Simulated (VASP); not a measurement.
# InH₂F: screened Coulomb integrals of an active space by constrained RPA

InH₂F, molecule in box, 4 atoms in the cell.

| Functional | Screened Coulomb integral, mean over all pairs of target states (eV) | Bare Coulomb integral, mean over all pairs (eV) | Screened exchange between different states, mean (eV) | Bare exchange between different states, mean (eV) | Time (s) |
|---|---|---|---|---|---|
| LDA | 6.85 | 8.35 | 0.14 | 0.18 | 566 |
| PBE | 6.85 | 8.40 | 0.12 | 0.17 | 574 |
| r2SCAN | 7.00 | 8.38 | 0.13 | 0.18 | 1235 |
| PBE0 | 7.07 | 8.12 | 0.16 | 0.22 | 508 |
| HSE06 | 6.96 | 8.13 | 0.16 | 0.22 | 576 |

Limits: the cutoff lies under the usual one of these potentials, so the numbers hold a basis-set error; the molecule sits in a small periodic box, and no larger one was tried.

## Input of the first row

INCAR.step1:
```
ALGO = Normal
EDIFF = 1E-7
ENCUT = 420
GGA = CA
ISMEAR = -1
LASPH = True
LCHARG = False
LWAVE = True
NELM = 150
PREC = Accurate
SIGMA = 0.02
```

INCAR.step2, as INCAR.step1 but for:
```
- ALGO = Normal
- NELM = 150
+ ALGO = Exact
+ LOPTICS = True
+ NBANDS = 131
+ NELM = 1
```

INCAR.step3:
```
ALGO = CRPA
ENCUT = 420
ENCUTGW = 90
GGA = CA
ISMEAR = -1
LASPH = True
LCHARG = False
LOCALIZED_BASIS = BLOCH
LWAVE = False
NBANDS = 132
NCRPA_BANDS = 11 12
NTARGET_STATES = 11 12
PREC = Accurate
PRECFOCK = Fast
SIGMA = 0.02
```

KPOINTS:
```
k-points
0
Gamma
  1 1 1
```

POSCAR:
```
InH2F
1.0
    7.9400000000      0.0000000000      0.0000000000
    0.0000000000      7.4500000000      0.0000000000
    0.0000000000      0.0000000000      6.7200000000
F In H
1 1 2
Direct
    0.3151070500      0.3808322200      0.5416443500
    0.5451070600      0.4723355700      0.5096651800
    0.6848929500      0.3357718200      0.6278497000
    0.5443765700      0.6642281800      0.3721503000
```

Commands (each step's output is kept before the next begins):
```
cat potpaw_LDA.64/F_GW/POTCAR potpaw_LDA.64/In_d_GW/POTCAR potpaw_LDA.64/H_GW/POTCAR > POTCAR
cp INCAR.step1 INCAR
mpirun -np 4 vasp_std > vasp.out
cp INCAR.step2 INCAR
mpirun -np 4 vasp_std > vasp.out
cp INCAR.step3 INCAR
mpirun -np 4 vasp_std > vasp.out
```

Changes of the last row against the first:
```
(all steps)
- GGA = CA
+ GGA = PE
+ LHFCALC = True
+ HFSCREEN = 0.2
- cat potpaw_LDA.64/F_GW/POTCAR potpaw_LDA.64/In_d_GW/POTCAR potpaw_LDA.64/H_GW/POTCAR > POTCAR
+ cat potpaw_PBE.64/F_GW/POTCAR potpaw_PBE.64/In_d_GW/POTCAR potpaw_PBE.64/H_GW/POTCAR > POTCAR
```

VASP 6.6.1 took 566 s on 4 cores (Intel Xeon Platinum 8488C (Sapphire Rapids)), a shared host.
